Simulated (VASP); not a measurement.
Band gaps of KTaO$_{3}$ (cubic perovskite) from VASP (PAW), without and with spin-orbit coupling. Semilocal levels are at their own relaxed cell, hybrids and mBJ at PBE's; 0.00 means no gap at that level.  Unless said otherwise, spin-orbit coupling is left out, though it shifts the bands of the heavy elements here.

The cell of the PBE run:

```yaml
crystal:
  lattice:
    - [4.02888, 0.00000, 0.00000]
    - [0.00000, 4.02888, 0.00000]
    - [0.00000, 0.00000, 4.02888]
  atoms:
    - { symbol: K, position: [0.00000, 0.00000, 0.00000] }
    - { symbol: Ta, position: [0.50000, 0.50000, 0.50000] }
    - { symbol: O, position: [0.50000, 0.00000, 0.50000] }
    - { symbol: O, position: [0.00000, 0.50000, 0.50000] }
    - { symbol: O, position: [0.50000, 0.50000, 0.00000] }
```

```tsv
level	gap without SOC (eV)	gap with SOC (eV)	shift (eV)
PBE	2.11	(withheld)	(withheld)
```

Task: What belongs in the gaps?

Result: 
- PBE, gap with SOC (eV): 1.93
- PBE, shift (eV): -0.18

Only levels that ran to the end are used. Left out are those held back, those with too coarse a band path, GW runs whose mesh misses a band edge, hybrids' fits of cells that aren't cubic and levels without matching references; a question may draw on a part of the rest.

The compound is KTaO3 in the cubic perovskite structure. It was relaxed first. Symmetry was kept, so distortions that lower it aren't found.
